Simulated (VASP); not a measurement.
# CrO2: structure and properties in VASP, part 6 of 12

What structure and properties does optB86b-vdW + U give CrO2, and how near are they to the measured ones? The start is a cell from a database of measured crystal structures.

VASP 6.6.1, plane waves and PAW; the level of theory is named at each step.

Still holding for the runs below: The k-mesh is coarse for a metal.

So far, gap on the k-mesh (eV): step 3 (magnetic order: antiferromagnetic within the cell) 0.326; step 6 (magnetic order: antiferromagnetic, q = (1/2, 1/2, 0)) 0.448.

### Step 8. Full relaxation (optB86b-vdW + U)

This step: optB86b-vdW, DFT+U (Cr d 4 eV), spin-polarised from a ferromagnetic start; plane waves and PAW (Cr_pv, O) (VASP 6.6.1).

System of this step: CrO2. The structure is tetragonal, space group P4_2/mnm (No. 136). The conventional cell has a = 4.421 Å, b = 4.421 Å, c = 2.917 Å, α = 90.00°, β = 90.00°, γ = 90.00°. Nearest to Cr lie 6 O at 1.88 to 1.92 Å. O has 3 Cr at 1.88 to 1.92 Å nearest. Farther neighbours and most contacts between anions are not listed.

Properties are meant for the cell that this level of theory prefers, so cell and atoms are relaxed first (ISIF = 3) until forces and stress are small; EDIFFG sets the threshold.

INCAR

```
SYSTEM = CrO2
PREC = Accurate
ENCUT = 520
EDIFF = 1E-06
NELM = 100
ISMEAR = 0
SIGMA = 0.05
LREAL = .FALSE.
ALGO = Normal
GGA = MK
AGGAC = 0
LUSE_VDW = .TRUE.
PARAM1 = 0.1234
PARAM2 = 1
LASPH = .TRUE.
NBANDS = 36
ISPIN = 2
MAGMOM = 2.37 2.37 -0.19 -0.19 -0.19 -0.19
LDAU = .TRUE.
LDAUTYPE = 2
LDAUL = 2 -1
LDAUU = 4 0
LDAUJ = 0 0
LDAUPRINT = 1
LMAXMIX = 4
LORBIT = 11
LWAVE = .FALSE.
LCHARG = .FALSE.
KPAR = 8
IBRION = 2
NSW = 60
ISIF = 3
EDIFFG = -0.01
```

POSCAR

```
CrO2
1.0
    4.4210000000      0.0000000000      0.0000000000
    0.0000000000      4.4210000000      0.0000000000
    0.0000000000      0.0000000000      2.9170000000
Cr O
2 4
Direct
    0.0000000000      0.0000000000      0.0000000000
    0.5000000000      0.5000000000      0.5000000000
    0.3010000000      0.3010000000      0.0000000000
    0.1990000000      0.8010000000      0.5000000000
    0.6990000000      0.6990000000      0.0000000000
    0.8010000000      0.1990000000      0.5000000000
```

KPOINTS

```
Automatic mesh
0
Gamma
5 5 8
0 0 0
```

The projector-augmented-wave data sets are Cr_pv and O (PBE family, release 64).

Command:

```sh
$ mpirun -np 8 vasp_std
```

Output:

```text
[... set-up lines as in an earlier step ...]
 entering main loop
       N       E                     dE             d eps       ncg     rms          rms(c)
DAV:   1     0.611540190661E+03    0.61154E+03   -0.25640E+04  4320   0.149E+03
DAV:   2     0.531684208657E+01   -0.60622E+03   -0.55857E+03  4568   0.457E+02
DAV:   3    -0.456572908793E+02   -0.50974E+02   -0.50058E+02  4692   0.145E+02
DAV:   4    -0.465691620159E+02   -0.91187E+00   -0.90817E+00  4932   0.201E+01
DAV:   5    -0.465895442212E+02   -0.20382E-01   -0.20314E-01  5644   0.276E+00    0.411E+01
DAV:   6    -0.370766883204E+02    0.95129E+01   -0.76266E+01  5164   0.850E+01    0.328E+01
DAV:   7    -0.328521904358E+02    0.42245E+01   -0.38794E+01  4884   0.683E+01    0.179E+01
DAV:   8    -0.323088036144E+02    0.54339E+00   -0.30724E+00  4676   0.138E+01    0.740E+00
DAV:   9    -0.321538712433E+02    0.15493E+00   -0.10039E+00  5284   0.122E+01    0.341E+00
DAV:  10    -0.321436075143E+02    0.10264E-01   -0.33276E-01  4744   0.518E+00    0.153E+00
DAV:  11    -0.321495502724E+02   -0.59428E-02   -0.21939E-02  4656   0.100E+00    0.791E-01
DAV:  12    -0.321502199804E+02   -0.66971E-03   -0.27114E-03  4856   0.452E-01    0.312E-01
DAV:  13    -0.321508001123E+02   -0.58013E-03   -0.12371E-03  4896   0.210E-01    0.169E-01
DAV:  14    -0.321509195395E+02   -0.11943E-03   -0.16948E-04  4724   0.931E-02    0.110E-01
DAV:  15    -0.321510586411E+02   -0.13910E-03   -0.34484E-04  5076   0.146E-01    0.440E-02
DAV:  16    -0.321510792740E+02   -0.20633E-04   -0.73067E-05  4624   0.521E-02    0.283E-02
DAV:  17    -0.321510818741E+02   -0.26001E-05   -0.26610E-05  4620   0.502E-02    0.124E-02
DAV:  18    -0.321510842601E+02   -0.23860E-05   -0.54418E-06  4172   0.164E-02    0.626E-03
DAV:  19    -0.321510843131E+02   -0.52984E-07   -0.84082E-07  2416   0.104E-02
   1 F= -.32151084E+02 E0= -.32150475E+02  d E =-.321511E+02  mag=     4.0000
 curvature:   0.00 expect dE= 0.000E+00 dE for cont linesearch  0.000E+00
 trial: gam= 0.00000 g(F)=  0.130E-02 g(S)=  0.166E+00 ort = 0.000E+00 (trialstep = 0.100E+01)
 search vector abs. value=  0.167E+00
 bond charge predicted
       N       E                     dE             d eps       ncg     rms          rms(c)
DAV:   1    -0.338602913858E+02   -0.17092E+01   -0.37122E+01  4324   0.572E+01    0.134E+01
DAV:   2    -0.329286918319E+02    0.93160E+00   -0.72931E+00  4492   0.339E+01    0.135E+01
DAV:   3    -0.321966704617E+02    0.73202E+00   -0.12043E+00  5160   0.139E+01    0.312E+00
DAV:   4    -0.321701309589E+02    0.26540E-01   -0.61955E-01  4412   0.384E+00    0.178E+00
DAV:   5    -0.321544321847E+02    0.15699E-01   -0.49250E-02  5248   0.238E+00    0.866E-01
DAV:   6    -0.321525633177E+02    0.18689E-02   -0.22142E-02  4632   0.107E+00    0.503E-01
DAV:   7    -0.321514162816E+02    0.11470E-02   -0.25150E-03  4968   0.349E-01    0.146E-01
DAV:   8    -0.321513773062E+02    0.38975E-04   -0.12696E-03  4464   0.188E-01    0.564E-02
DAV:   9    -0.321513720904E+02    0.52158E-05   -0.45520E-05  4828   0.673E-02    0.223E-02
DAV:  10    -0.321513724459E+02   -0.35556E-06   -0.11915E-05  4556   0.234E-02    0.103E-02
DAV:  11    -0.321513751581E+02   -0.27121E-05   -0.11729E-06  2428   0.831E-03    0.389E-03
DAV:  12    -0.321513748526E+02    0.30548E-06   -0.29136E-07  2248   0.370E-03
   2 F= -.32151375E+02 E0= -.32150702E+02  d E =-.290539E-03  mag=     4.0000
[...]
3 F= -.32191134E+02 E0= -.32190510E+02  d E =-.400496E-01  mag=     4.0000
[...]
4 F= -.32191125E+02 E0= -.32190503E+02  d E =-.400411E-01  mag=     4.0000
[...]
5 F= -.32192134E+02 E0= -.32191527E+02  d E =-.100848E-02  mag=     4.0000
[...]
6 F= -.32192339E+02 E0= -.32191742E+02  d E =-.121383E-02  mag=     4.0000
[...]
7 F= -.32192341E+02 E0= -.32191745E+02  d E =-.121594E-02  mag=     4.0000
[...]
8 F= -.32192336E+02 E0= -.32191742E+02  d E =-.121018E-02  mag=     4.0000
 curvature:  -1.57 expect dE=-0.816E-04 dE for cont linesearch -0.383E-05
 ZBRENT: bracketing found
 ZBRENT: interpolating
 opt :   1.5619  next Energy=   -32.192342 (dE=-0.122E-02)
 bond charge predicted
       N       E                     dE             d eps       ncg     rms          rms(c)
DAV:   1    -0.321923501692E+02   -0.14268E-04   -0.11586E-03  4340   0.221E-01    0.381E-02
DAV:   2    -0.321923421199E+02    0.80493E-05   -0.21553E-05  4660   0.404E-02    0.254E-02
DAV:   3    -0.321923412516E+02    0.86825E-06   -0.29045E-06  3796   0.188E-02
   9 F= -.32192341E+02 E0= -.32191745E+02  d E =-.121587E-02  mag=     4.0000
 curvature:  -0.28 expect dE=-0.216E-04 dE for cont linesearch -0.465E-05
 trial: gam= 0.00000 g(F)=  0.145E-04 g(S)=  0.635E-04 ort =-0.161E-03 (trialstep = 0.103E+01)
 search vector abs. value=  0.780E-04
 reached required accuracy - stopping structural energy minimisation
```

Run time: 4.3 min. Hardware: 8 MPI ranks of Intel Xeon 6975P-C (Granite Rapids), shared host; peak memory 3.8 GiB.

From OUTCAR (step 8):

```text
   k-points           NKPTS =     30   k-points in BZ     NKDIM =     30   number of bands    NBANDS=     36

   NELECT =      48.0000    total number of electrons

atom =   1  type =  1  l = 2

 onsite density matrix

spin component  1

  0.6006  0.0000  0.2449  0.0000  0.0000
  0.0000  0.6340  0.0000  0.2485  0.0000
  0.2449  0.0000  0.7821  0.0000 -0.0000
  0.0000  0.2485  0.0000  0.6340  0.0000
  0.0000  0.0000 -0.0000  0.0000  0.5164

spin component  2

  0.2247  0.0000 -0.1096  0.0000 -0.0000
  0.0000  0.1779  0.0000 -0.0996  0.0000
 -0.1096  0.0000  0.1273  0.0000 -0.0000
  0.0000 -0.0996  0.0000  0.1779  0.0000
 -0.0000  0.0000 -0.0000  0.0000  0.0942

 occupancies and eigenvectors

  o =  0.0560  v =  0.0000  0.0000  0.0000  0.0000  0.0000 -0.5450 -0.0000 -0.8385  0.0000 -0.0000      0.0000  0.0000  0.0000  0.0000  0.0000  0.0000  0.0000  0.0000  0.0000  0.0000
  o =  0.0783  v =  0.0000  0.0000  0.0000  0.0000  0.0000  0.0000 -0.7071  0.0000 -0.7071 -0.0000      0.0000  0.0000  0.0000  0.0000  0.0000  0.0000  0.0000  0.0000  0.0000  0.0000
  o =  0.0942  v =  0.0000  0.0000  0.0000  0.0000  0.0000 -0.0000  0.0000 -0.0000  0.0000  1.0000      0.0000  0.0000  0.0000  0.0000  0.0000  0.0000  0.0000  0.0000  0.0000  0.0000
  o =  0.2775  v =  0.0000  0.0000  0.0000  0.0000  0.0000  0.0000 -0.7071  0.0000  0.7071 -0.0000      0.0000  0.0000  0.0000  0.0000  0.0000  0.0000  0.0000  0.0000  0.0000  0.0000
  o =  0.2960  v =  0.0000  0.0000  0.0000  0.0000  0.0000 -0.8385 -0.0000  0.5450  0.0000 -0.0000      0.0000  0.0000  0.0000  0.0000  0.0000  0.0000  0.0000  0.0000  0.0000  0.0000
  o =  0.3855  v =  0.0000 -0.7071 -0.0000  0.7071 -0.0000  0.0000  0.0000  0.0000  0.0000  0.0000      0.0000  0.0000  0.0000  0.0000  0.0000  0.0000  0.0000  0.0000  0.0000  0.0000
  o =  0.4301  v = -0.8208 -0.0000  0.5712  0.0000  0.0000  0.0000  0.0000  0.0000  0.0000  0.0000      0.0000  0.0000  0.0000  0.0000  0.0000  0.0000  0.0000  0.0000  0.0000  0.0000
  o =  0.5164  v =  0.0000 -0.0000 -0.0000  0.0000  1.0000  0.0000  0.0000  0.0000  0.0000  0.0000      0.0000  0.0000  0.0000  0.0000  0.0000  0.0000  0.0000  0.0000  0.0000  0.0000
  o =  0.8825  v = -0.0000 -0.7071 -0.0000 -0.7071 -0.0000  0.0000  0.0000  0.0000  0.0000  0.0000      0.0000  0.0000  0.0000  0.0000  0.0000  0.0000  0.0000  0.0000  0.0000  0.0000
  o =  0.9525  v = -0.5712  0.0000 -0.8208  0.0000  0.0000  0.0000  0.0000  0.0000  0.0000  0.0000      0.0000  0.0000  0.0000  0.0000  0.0000  0.0000  0.0000  0.0000  0.0000  0.0000

atom =   2  type =  1  l = 2

 onsite density matrix

spin component  1

  0.6006  0.0000 -0.2449  0.0000 -0.0000
  0.0000  0.6340  0.0000 -0.2485  0.0000
 -0.2449  0.0000  0.7821  0.0000 -0.0000
  0.0000 -0.2485  0.0000  0.6340  0.0000
 -0.0000  0.0000 -0.0000  0.0000  0.5164

spin component  2

  0.2247  0.0000  0.1096  0.0000 -0.0000
  0.0000  0.1779  0.0000  0.0996  0.0000
  0.1096  0.0000  0.1273  0.0000 -0.0000
  0.0000  0.0996  0.0000  0.1779  0.0000
 -0.0000  0.0000 -0.0000  0.0000  0.0942

 occupancies and eigenvectors

  o =  0.0560  v =  0.0000  0.0000  0.0000  0.0000  0.0000 -0.5450  0.0000  0.8385  0.0000  0.0000      0.0000  0.0000  0.0000  0.0000  0.0000  0.0000  0.0000  0.0000  0.0000  0.0000
  o =  0.0783  v =  0.0000  0.0000  0.0000  0.0000  0.0000  0.0000  0.7071  0.0000 -0.7071  0.0000      0.0000  0.0000  0.0000  0.0000  0.0000  0.0000  0.0000  0.0000  0.0000  0.0000
  o =  0.0942  v =  0.0000  0.0000  0.0000  0.0000  0.0000 -0.0000 -0.0000  0.0000  0.0000 -1.0000      0.0000  0.0000  0.0000  0.0000  0.0000  0.0000  0.0000  0.0000  0.0000  0.0000
  o =  0.2775  v =  0.0000  0.0000  0.0000  0.0000  0.0000  0.0000 -0.7071  0.0000 -0.7071 -0.0000      0.0000  0.0000  0.0000  0.0000  0.0000  0.0000  0.0000  0.0000  0.0000  0.0000
  o =  0.2960  v =  0.0000  0.0000  0.0000  0.0000  0.0000 -0.8385  0.0000 -0.5450  0.0000  0.0000      0.0000  0.0000  0.0000  0.0000  0.0000  0.0000  0.0000  0.0000  0.0000  0.0000
  o =  0.3855  v =  0.0000  0.7071  0.0000  0.7071  0.0000  0.0000  0.0000  0.0000  0.0000  0.0000      0.0000  0.0000  0.0000  0.0000  0.0000  0.0000  0.0000  0.0000  0.0000  0.0000
  o =  0.4301  v = -0.8208  0.0000 -0.5712  0.0000 -0.0000  0.0000  0.0000  0.0000  0.0000  0.0000      0.0000  0.0000  0.0000  0.0000  0.0000  0.0000  0.0000  0.0000  0.0000  0.0000
  o =  0.5164  v =  0.0000  0.0000 -0.0000  0.0000  1.0000  0.0000  0.0000  0.0000  0.0000  0.0000      0.0000  0.0000  0.0000  0.0000  0.0000  0.0000  0.0000  0.0000  0.0000  0.0000
  o =  0.8825  v =  0.0000  0.7071  0.0000 -0.7071  0.0000  0.0000  0.0000  0.0000  0.0000  0.0000      0.0000  0.0000  0.0000  0.0000  0.0000  0.0000  0.0000  0.0000  0.0000  0.0000
  o =  0.9525  v = -0.5712  0.0000  0.8208  0.0000  0.0000  0.0000  0.0000  0.0000  0.0000  0.0000      0.0000  0.0000  0.0000  0.0000  0.0000  0.0000  0.0000  0.0000  0.0000  0.0000

 E-fermi :   4.7839

 spin component 1
 k-point     1 :       0.0000    0.0000    0.0000
  band No.  band energies     occupation
    ...
     22       2.6742      1.00000
     23       3.6538      1.00000
     24       3.7819      1.00000
     25       4.2923      1.00000
     26       4.2923      1.00000
     27       4.8637      0.01200
     28       6.1319      0.00000
     29       6.2457      0.00000
     30       8.8259      0.00000
     31       8.8259      0.00000
    ...

 k-point     2 :       0.2000    0.0000    0.0000
  band No.  band energies     occupation
    ...
     23       3.2076      1.00000
     24       3.9857      1.00000
     25       4.0087      1.00000
     26       4.4645      1.00000
     27       4.7458      0.85915
     28       5.9760      0.00000
     29       6.8750      0.00000
     30       8.7307      0.00000
     31       8.7618      0.00000
     32       9.3685      0.00000
    ...

Total vdW correction in eV:      8.6824828

  Total        0.0580781      0.0580781      0.0339542      0.0000000      0.0000000      0.0000000
  in kB        1.5859934      1.5859934      0.9272180      0.0000000      0.0000000      0.0000000
  external PRESSURE =       1.3664016 kB  Pullay stress =       0.0000000 kB

 POSITION                                       TOTAL-FORCE (eV/Angst)
 -----------------------------------------------------------------------------------
      0.00000      0.00000      0.00000        -0.000000     -0.000000     -0.000000
      2.22341      2.22341      1.48352        -0.000000     -0.000000     -0.000000
      1.33971      1.33971      0.00000        -0.006125     -0.006125      0.000000
      0.88370      3.56312      1.48352         0.006125     -0.006125     -0.000000
      3.10711      3.10711      0.00000         0.006125      0.006125     -0.000000
      3.56312      0.88370      1.48352        -0.006125      0.006125     -0.000000
 -----------------------------------------------------------------------------------
    total drift:                                0.000000      0.000000      0.000000

  FREE ENERGIE OF THE ION-ELECTRON SYSTEM (eV)
  ---------------------------------------------------
  free  energy   TOTEN  =       -32.1923412516 eV

  energy  without entropy=      -32.1911480926  energy(sigma->0) =      -32.19174467

Total vdW correction in eV:      8.6824508

 reached required accuracy - stopping structural energy minimisation

 magnetization (x)
# of ion       s       p       d       tot
------------------------------------------
    1        0.019   0.033   2.361   2.414
    2        0.019   0.033   2.361   2.414
    3       -0.006  -0.202   0.000  -0.208
    4       -0.006  -0.202   0.000  -0.208
    5       -0.006  -0.202   0.000  -0.208
    6       -0.006  -0.202   0.000  -0.208
--------------------------------------------------
tot          0.013  -0.740   4.723   3.996

[... 7 parts as in an earlier step ...]

[... 14 further parts left out ...]
```

CONTCAR:

```
CrO2
   1.00000000000000
     4.4468195504331316   -0.0000000000000000    0.0000000000000000
    -0.0000000000000000    4.4468195504331316    0.0000000000000000
     0.0000000000000000    0.0000000000000000    2.9670365430706727
  Cr              O
     2     4
Direct
     0.0000000000000000    0.0000000000000000    0.0000000000000000
     0.5000000000000000    0.5000000000000000    0.5000000000000000
     0.3012741295842064    0.3012741295842064    0.0000000000000000
     0.1987258704157937    0.8012741295842063    0.5000000000000000
     0.6987258704157937    0.6987258704157937    0.0000000000000000
     0.8012741295842063    0.1987258704157937    0.5000000000000000
```

The magnetic order is the lowest of the few collinear ones that converged above; longer or canted patterns were not tried. The run keeps the 16 symmetry operations of its start, so it cannot find a distortion of lower symmetry.

Relaxation path:

```
step  energy less that of the first step (eV)  largest force (eV/Å)  pressure (GPa)  volume (Å³)
   1                                   0.0000                0.0821            7.12        57.01
   2                                  -0.0003                0.1537           -6.49        60.57
   3                                  -0.0401                0.0500           -0.15        58.75
   4                                  -0.0400                0.0478            0.05        58.71
   5                                  -0.0411                0.0149            0.07        58.69
   6                                  -0.0413                0.0063            0.10        58.67
   7                                  -0.0413                0.0090            0.11        58.67
   8                                  -0.0413                0.0128            0.07        58.67
   9                                  -0.0413                0.0087            0.14        58.67
```

```csv
"conventional cell, symmetrised",before,after,change
a (Å),4.421,4.447,+0.6 %
b (Å),4.421,4.447,+0.6 %
c (Å),2.917,2.967,+1.7 %
volume (Å³/atom),9.50,9.78,+2.9 %
```

The relaxed structure:

```cif
data_structure
_symmetry_space_group_name_H-M 'P 1'
_symmetry_Int_Tables_number 1
_cell_length_a 4.4468
_cell_length_b 4.4468
_cell_length_c 2.9670
_cell_angle_alpha 90.000
_cell_angle_beta 90.000
_cell_angle_gamma 90.000
_cell_volume 58.67
loop_
_atom_site_label
_atom_site_type_symbol
_atom_site_fract_x
_atom_site_fract_y
_atom_site_fract_z
_atom_site_occupancy
Cr1 Cr 0.00000 0.00000 0.00000 1
Cr2 Cr 0.50000 0.50000 0.50000 1
O3 O 0.30127 0.30127 0.00000 1
O4 O 0.19873 0.80127 0.50000 1
O5 O 0.69873 0.69873 0.00000 1
O6 O 0.80127 0.19873 0.50000 1
```

This step gave:

```yaml
electrons: 48
bands: 36
irreducible_k_points: 30
symmetry_operations: 16
free_energy_toten: -32.19 eV
energy_at_zero_smearing: -32.19 eV
fermi_energy: 4.784 eV
pressure: 0.1366 GPa
metallic: yes
scf_cycles_over_all_ionic_steps: 73
```

Spin moment in the PAW sphere by atom:

```
atom  spin moment in the PAW sphere (μB)
 Cr1                                2.41
 Cr2                                2.41
  O3                               -0.21
  O4                               -0.21
  O5                               -0.21
  O6                               -0.21
```

It ends with a largest force of 0.009 eV/Å and a pressure of 0.14 GPa.

(Part 6 of 12 ends here.)

[Lines on the potential files, build, host, timing and source positions are cut from VASP's logs without a mark.]

[Logs are printed without paths, hosts, clocks, repeated set-up lines and the standing remarks that a program may print on its own settings, such as how far it seeks lower states.]

[Hosts, paths, dates, database ids (printed as entryN), source tags and the programs' standing remarks are cut or masked in the printed files.]

[A measured line is paired with the nearest computed mode of its activity, which favours agreement.]

[In band tables of VASP the shares of atoms and orbitals are scaled to a sum of 1 inside the atoms' spheres.]
